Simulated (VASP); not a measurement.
These are MS2 meta-GGA, VASP's PBE PAW potentials (set 64) (plane waves; VASP) values and carry that method's errors.

VASP ran on this input.

POSCAR:
```
Pd
2.771050
  0.0000000000   0.7071068003   0.7071068003
  0.7071068003   0.0000000000   0.7071068003
  0.7071068003   0.7071068003   0.0000000000
Pd
1
Cart
  0.0000000000   0.0000000000   0.0000000000
```

**INCAR**
```
# general
SYSTEM  = Pd
PREC    = Accurate
ENCUT   = 520
LREAL   = .False.   # projection in real space or not
LASPH   = .True.   # aspherical one-centre terms

# electronic loop
EDIFF   = 1E-7   # SCF stop (eV)
NELM    = 100   # most electronic steps
ALGO    = Normal
LMAXMIX = 4   # l cut-off of mixed one-centre charges
LMIXTAU = .True.

# smearing
ISMEAR  = 1   # Methfessel-Paxton
SIGMA   = 0.1   # width (eV)

# functional
METAGGA = MS2

# ions
ISIF    = 2   # forces and stress, cell fixed

# output
LWAVE   = .False.
LCHARG  = .False.
```

### KPOINTS
```
K-points
0
Gamma
 16 16 16
0 0 0
```

POTCAR, in this order: Pd (PBE.64 set). Program: vasp_std.

Output

### OSZICAR
```
       N       E                     dE             d eps       ncg     rms          rms(c)
DAV:   1     0.287625256557E+02    0.28763E+02   -0.50826E+03  2634   0.101E+03
DAV:   2    -0.151707554567E+02   -0.43933E+02   -0.42552E+02  2754   0.187E+02
DAV:   3    -0.155779392140E+02   -0.40718E+00   -0.40428E+00  2933   0.221E+01
DAV:   4    -0.155795716682E+02   -0.16325E-02   -0.16322E-02  3055   0.125E+00
DAV:   5    -0.155795883855E+02   -0.16717E-04   -0.16716E-04  2906   0.110E-01    0.164E+01
DAV:   6    -0.290307967112E+01    0.12677E+02   -0.29164E+01  2610   0.580E+01    0.415E+00
DAV:   7    -0.313021706826E+01   -0.22714E+00   -0.23147E-01  2642   0.421E+00    0.244E+00
DAV:   8    -0.305235100190E+01    0.77866E-01   -0.25923E+00  2643   0.162E+01    0.252E+00
DAV:   9    -0.304118349117E+01    0.11168E-01   -0.16239E+00  2641   0.145E+01    0.861E-01
DAV:  10    -0.304700501239E+01   -0.58215E-02   -0.11383E-01  2648   0.366E+00    0.142E-01
DAV:  11    -0.305009722242E+01   -0.30922E-02   -0.58452E-03  3913   0.623E-01    0.197E-01
DAV:  12    -0.304948503039E+01    0.61219E-03   -0.80213E-03  2700   0.863E-01    0.963E-02
DAV:  13    -0.304951947921E+01   -0.34449E-04   -0.42644E-05  2794   0.881E-02    0.703E-02
DAV:  14    -0.304958766391E+01   -0.68185E-04   -0.64989E-04  2643   0.293E-01    0.734E-03
DAV:  15    -0.304961069055E+01   -0.23027E-04   -0.13810E-05  2699   0.307E-02    0.132E-02
DAV:  16    -0.304961022388E+01    0.46667E-06   -0.32309E-05  2669   0.634E-02    0.121E-03
DAV:  17    -0.304961036179E+01   -0.13791E-06   -0.19471E-07  2052   0.494E-03    0.208E-04
DAV:  18    -0.304961025904E+01    0.10275E-06   -0.15615E-08  1322   0.212E-03    0.178E-04
DAV:  19    -0.304961029629E+01   -0.37246E-07   -0.25254E-09  1320   0.666E-04
   1 F= -.30496103E+01 E0= -.30494680E+01  d E =-.426954E-03
```

OUTCAR:
```
------------------------ aborting loop because EDIFF is reached ----------------------------------------
  FORCE on cell =-STRESS in cart. coord.  units (eV):
  Direction    XX          YY          ZZ          XY          YZ          ZX
  --------------------------------------------------------------------------------------
  Total       -0.5241673     -0.5241673     -0.5241673     -0.0000000      0.0000000     -0.0000000
  in kB      -55.8164726    -55.8164726    -55.8164726     -0.0000000      0.0000000     -0.0000000
  external PRESSURE =     -55.8164726 kB  Pullay stress =       0.0000000 kB
  volume of cell :       15.05
      direct lattice vectors                 reciprocal lattice vectors
     0.000000000  1.959428299  1.959428299    -0.255176472  0.255176472  0.255176472
     1.959428299  0.000000000  1.959428299     0.255176472 -0.255176472  0.255176472
     1.959428299  1.959428299  0.000000000     0.255176472  0.255176472 -0.255176472
 POSITION                                       TOTAL-FORCE (eV/Angst)
 -----------------------------------------------------------------------------------
      0.00000      0.00000      0.00000         0.000000      0.000000      0.000000
 -----------------------------------------------------------------------------------
    total drift:                               -0.000000      0.000000      0.000000
  FREE ENERGIE OF THE ION-ELECTRON SYSTEM (eV)
  ---------------------------------------------------
  free  energy   TOTEN  =        -3.0496102963 eV

  energy  without entropy=       -3.0491833420  energy(sigma->0) =       -3.04946798
```
(Selected blocks of OUTCAR.)

The compound is Pd in the fcc structure. This cell is one point of a volume scan, at 1.03 of the reference volume.
